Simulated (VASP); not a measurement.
Given:

```
CaF2
1.0
    0.00000     2.66450     2.66450
    2.66450     0.00000     2.66450
    2.66450     2.66450     0.00000
Ca F
1 2
Direct
  0.00000   0.00000   0.00000
  0.25000   0.25000   0.25000
  0.75000   0.75000   0.75000
```

Level of theory: PBE GGA, VASP's PBE PAW potentials (set 64) (plane waves; VASP). Numerical set-up: 620 eV cut-off, 7×7×7 Γ-centred mesh, Gaussian smearing of 0.050 eV, potentials Ca_sv F.

Energy and stress use the plane-wave basis of the starting cell.

### Question
The ions, cell shape and volume at an external pressure of 20.0 GPa are relaxed. Give the cell that the relaxation ends in.

### Answer

```
CaF2
1.0
    0.00000     2.60247     2.60247
    2.60247     0.00000     2.60247
    2.60247     2.60247     0.00000
Ca F
1 2
Direct
  0.00000   0.00000   0.00000
  0.25000   0.25000   0.25000
  0.75000   0.75000   0.75000
```
Space group Fm-3m (225), at a tolerance of 0.03 Å.

### Question
How do energy and volume change from the first to the last step?

### Answer
The energy (σ→0) changes by +79.0 meV/atom and the volume by -6.8 %, in 3 ionic steps.

```
step  E(σ→0) (eV)  max force (eV/Å)  pressure (GPa)  volume (Å³)
----  -----------  ----------------  --------------  -----------
1        -17.2179             0.000           10.08        37.83
2        -16.7529             0.000           27.86        33.72
3        -16.9808             0.000           20.00        35.25
```

The compound is CaF2 in the fluorite structure. This run relaxes it under an external pressure of 20 GPa, where fluorite is only metastable: CaF2 goes over to the denser cotunnite structure under pressure, which a relaxation from fluorite doesn't reach. Symmetry was kept, so distortions that lower it aren't found.
